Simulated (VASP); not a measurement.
Input:

```
CELL_PARAMETERS angstrom
      0.00000     2.27463     2.27463
      2.27463     0.00000     2.27463
      2.27463     2.27463     0.00000
ATOMIC_POSITIONS crystal
  Zr 0.00000 0.00000 0.00000
  N  0.50000 0.50000 0.50000
```

Method: PBE GGA, VASP's PBE PAW potentials (set 64) (plane waves; VASP). Settings: 520 eV cut-off, 14×14×14 Γ-centred mesh, first-order Methfessel-Paxton smearing of 0.10 eV, potentials Zr_sv N.

Task: Give the stress tensor in GPa (positive for a compressed cell).

Result: 
```
8.23  0.00  0.00
0.00  8.23  0.00
0.00  0.00  8.23
```
The pressure is its mean diagonal, 8.23 GPa.

The compound is ZrN in the rock salt structure. This cell is one point of a volume scan, at 0.97 of the reference volume. The electron count is odd and the run is not spin-polarised, which forces a metal.
